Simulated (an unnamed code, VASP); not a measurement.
# Cross-check of ZrTeSe between VASP and the unnamed code, part 3 of 3

Wanted: the spread between two codes on one cell, functional and k mesh. The cell is taken from a series of runs on this material, whose earlier steps may have relaxed, scaled, displaced or heated it; both programs get it as it stands.

VASP 6.6.1 and the unnamed code.

So far: The structure; the unnamed code: zone-centre phonons, PBE, pair 1; VASP: zone-centre phonons, PBE, pair 1; Comparison.

**5. The unnamed code: zone-centre phonons, PBE, pair 2**

Level of this step: the unnamed code beside VASP: Kohn-Sham DFT, plane waves, PBE (unnamed code).

Second derivatives magnify differences that forces hide, and they need a tight electronic threshold.

The cell is taken from a series of runs on this material, whose earlier steps may have relaxed, scaled, displaced or heated it; both programs get it as it stands.

input.yaml

```yaml
crystal:
  lattice:
    - [3.8889826561, 0.0, 0.0]
    - [-1.9444913281, 3.3342781973, 0.0]
    - [0.0, 0.0, 30.0]
  atoms:
    - { symbol: Zr, position: [-0.0002388898, -0.0004777797, 0.3367184056] }
    - { symbol: Se, position: [0.334366519, 0.668733038, 0.3864102088] }
    - { symbol: Te, position: [0.6658723708, 0.3317447416, 0.2735380523] }
  periodic: [true, true, false]
kpoints:
  mp_grid: { grid: [12, 12, 1] }
hamiltonian:
  xc: pbe
  pseudopotentials: { kind: paw, paw: { folder: soft_1 } }
scf:
  occupations: { method: methfessel_paxton, width: 0.2 }
output:
  eigenvalues: true
phonons:
  method: dfpt
```

On the command line:

```sh
$ dft run input.yaml --threads 4 --pin off --max-ram 16384MiB --backend cpu --events-out ev --progress --plain --runs-dir out
```

Numbers of over 12 decimals in the logs are rounded to 6 here.

The program printed:

```text
[...]
Crystal: 3 atoms, lattice volume = 389.009 Å³
Basis set: ecut = 420 eV, 7677 PW (Γ), exchange–correlation on 54×54×432 points (8 copies of the dense FFT grid, shifted against one another)
Bands: 27, of which v1, the nominal top of the filled ones, is band 22 counted from 1 (21 counted from 0)
Symmetry: 2 space group operations
k-points: 43 of 144 (time reversal used)
[...]
k-point 2: bands = [... 18 lower, -7.6266, -6.5153, -6.0374, -5.4870, -4.2496, -3.4267, -3.2633, -1.8820, ... 1 higher]
  k-point 42: bands = [... 18 lower, -7.9853, -7.5940, -7.2678, -6.6927, -3.8083, -3.3241, -2.7129, -1.7655, ... 1 higher]
[...]
ASR residual: 1.030e-4 → 0.000e0 eV/Å²; symmetrization residual: 1.433e-5 eV/Å²
  ASR residual per site (eV/Å²): 1.03e-4 3.58e-5 2.03e-5
  Γ frequencies (cm⁻¹): 0.00 0.00 0.00 92.51 93.31 142.90 143.85 153.58 238.92
[...]
[key lines of the parts left out:]
SCF converged after 12 iterations
Free energy (F): -16636.366430 eV
Fermi energy:    -4.902101 eV
```

Run time: 2.5 min. Hardware: 4 threads of Arm Neoverse V2, shared host; peak memory 1.9 GiB.

**6. VASP: zone-centre phonons, PBE, pair 2**

The same cell, functional, mesh and smearing now go to VASP, with its own data sets.

INCAR

```
SYSTEM = ZrTeSe
PREC = Accurate
ENCUT = 500
EDIFF = 1E-08
NELM = 120
ISMEAR = 1
SIGMA = 0.2
LREAL = .FALSE.
ALGO = Normal
GGA = PE
NBANDS = 18
LASPH = .TRUE.
LORBIT = 11
LWAVE = .FALSE.
LCHARG = .FALSE.
ISIF = 2
IBRION = 8
GGA_COMPAT = .FALSE.
NELMDL = -8
KPAR = 2
```

POSCAR

```
ZrTeSe
1.0
    3.8889826561      0.0000000000      0.0000000000
   -1.9444913281      3.3342781973      0.0000000000
    0.0000000000      0.0000000000     30.0000000000
Zr Se Te
1 1 1
Direct
    0.9997611102      0.9995222203      0.3367184056
    0.3343665190      0.6687330380      0.3864102088
    0.6658723709      0.3317447416      0.2735380523
```

KPOINTS

```
Automatic mesh
0
Gamma
12 12 1
0 0 0
```

Potentials, in the order of the species: Zr_sv, Se and Te (PBE family, release 64).

On the command line:

```sh
$ mpirun -np 2 vasp_std
```

The program printed:

```text
[... set-up lines as in an earlier step ...]
 entering main loop
       N       E                     dE             d eps       ncg     rms          rms(c)
DAV:   1     0.170428024429E+03    0.17043E+03   -0.92521E+03  1956   0.914E+02
DAV:   2     0.438180451696E+00   -0.16999E+03   -0.16629E+03  2160   0.206E+02
DAV:   3    -0.186056509836E+02   -0.19044E+02   -0.18991E+02  2688   0.657E+01
DAV:   4    -0.198683529463E+02   -0.12627E+01   -0.12606E+01  2446   0.126E+01
[...]
DAV:  28    -0.185257452150E+02   -0.12201E-06    0.56370E-10  1428   0.724E-05    0.259E-05
DAV:  29    -0.185257452518E+02   -0.36762E-07    0.82317E-10  1434   0.443E-05    0.158E-05
DAV:  30    -0.185257452613E+02   -0.94510E-08    0.10296E-09  1292   0.185E-05
   1 F= -.18525745E+02 E0= -.18525635E+02  d E =-.330440E-03
 Linear response reoptimize wavefunctions to high precision
DAV:   1    -0.185257452660E+02   -0.47921E-08    0.10288E-09  1426   0.126E-05
DAV:   2    -0.185257452661E+02   -0.55479E-10    0.10466E-09  1100   0.321E-06
[...]
RMM:  13    -0.429567307522E-01   -0.64123E-08   -0.19105E-07  4135   0.136E-04    0.113E-05
RMM:  14    -0.429567537075E-01   -0.22955E-07    0.10381E-08  4064   0.814E-05    0.382E-06
RMM:  15    -0.429567633781E-01   -0.96706E-08   -0.55168E-08  4114   0.499E-05    0.385E-06
 first order change of Fermi-energy   0.14373E-01
 force on displaced ion       3 direction 2 :   0.000  -2.407  -0.066
 Linear response progress:
  Degree of freedom:   9/  9
       N       E                     dE             d eps       ncg     rms          rms(c)
RMM:   1    -0.823350409738E-01   -0.82335E-01    0.18468E-03  3950   0.852E-01
RMM:   2    -0.780446467400E-01    0.42904E-02   -0.62448E-03  3229   0.304E-01    0.132E-01
RMM:   3    -0.780116081833E-01    0.33039E-04   -0.53159E-04  3199   0.106E-01    0.917E-02
RMM:   4    -0.780638786032E-01   -0.52270E-04   -0.18515E-04  3454   0.502E-02    0.595E-02
[...]
RMM:  16    -0.781254177210E-01   -0.63771E-07   -0.38728E-07  3671   0.905E-05    0.155E-05
RMM:  17    -0.781254288457E-01   -0.11125E-07   -0.24748E-07  4015   0.474E-05    0.750E-06
RMM:  18    -0.781254293999E-01   -0.55423E-09   -0.77705E-09  3568   0.336E-05    0.544E-06
 first order change of Fermi-energy  -0.57129E+00
 force on displaced ion       3 direction 3 :   0.000  -0.079  -7.754
 Linear response finished
```

From OUTCAR (step 6):

```text
  Total        0.1066482      0.4220741      0.0383779     -0.0000000     -0.0000857      0.0000000
  in kB        0.4392433      1.7383618      0.1580637     -0.0000000     -0.0003530      0.0000000
  external PRESSURE =       0.7785563 kB  Pullay stress =       0.0000000 kB

 POSITION                                       TOTAL-FORCE (eV/Angst)
 -----------------------------------------------------------------------------------
      1.94449      3.33269     10.10155         0.000000     -0.000601     -0.002831
     -0.00000      2.22974     11.59231        -0.000000      0.000419      0.015847
      1.94449      1.10613      8.20614        -0.000000      0.000182     -0.013015
 -----------------------------------------------------------------------------------
    total drift:                               -0.000000     -0.000095      0.000067

[... 1 part as in an earlier step ...]

[... 1 further part left out ...]
```

**7. Side by side**

What differs besides the data sets and the points named for the pairs above, as far as they apply: the data sets hold 44 valence electrons in the unnamed code (on its PAW soft_1 files) and 24 in VASP. Total energies have different zeros and are not compared.

The two programs side by side:

```csv
quantity,unnamed code,VASP,difference
optical mode 1 (cm⁻¹),92.5,93.4,-0.91 %
optical mode 2 (cm⁻¹),93.3,93.7,-0.42 %
optical mode 3 (cm⁻¹),142.9,144.4,-1.03 %
optical mode 4 (cm⁻¹),143.8,144.9,-0.70 %
optical mode 5 (cm⁻¹),153.6,153.7,-0.09 %
optical mode 6 (cm⁻¹),238.9,239.0,-0.01 %
```

Modes are paired by rising frequency, not by their patterns, so a pair may set unlike modes beside each other; they are those without the splitting of longitudinal modes. Where the cell holds vacuum, a pressure given here is an average over it and none of the material.

**8. What came out**

- r.m.s. difference of the optical zone-centre modes, each program's sorted by frequency (zone-centre phonons, PBE, pair 1): 0.47 cm⁻¹
- difference in optical mode 3 (zone-centre phonons, PBE, pair 1): -0.6 %
- r.m.s. difference of the optical zone-centre modes, each program's sorted by frequency (zone-centre phonons, PBE, pair 2): 0.83 cm⁻¹
- difference in optical mode 3 (zone-centre phonons, PBE, pair 2): -1.0 %

What this shows: The r.m.s. difference of the optical zone-centre modes, each program's sorted by frequency is 0.47 cm⁻¹ (zone-centre phonons, PBE, pair 1). The data sets hold unlike numbers of valence electrons (44 in the unnamed code and 24 in VASP), so part of the differences may come from the potentials. Among the rows given in per cent, the largest difference of the zone-centre phonons, PBE, pair 1 pair is in optical mode 3, -0.6 %. Among the rows given in per cent, the largest difference of the zone-centre phonons, PBE, pair 2 pair is in optical mode 3, -1.0 %. Such differences can come from data sets, numerical settings and the points named under the comparisons, not from the functional's error against experiment.

[Lines on the potential files, build, host, timing and source positions are cut from VASP's logs without a mark.]

[Logs are printed without paths, hosts, clocks, repeated set-up lines and the standing remarks that a program may print on its own settings, such as how far it seeks lower states.]

[Hosts, paths, dates, database ids (printed as entryN), source tags and the programs' standing remarks are cut or masked in the printed files.]

[VASP runs that did not converge can be left out without a line of their own.]
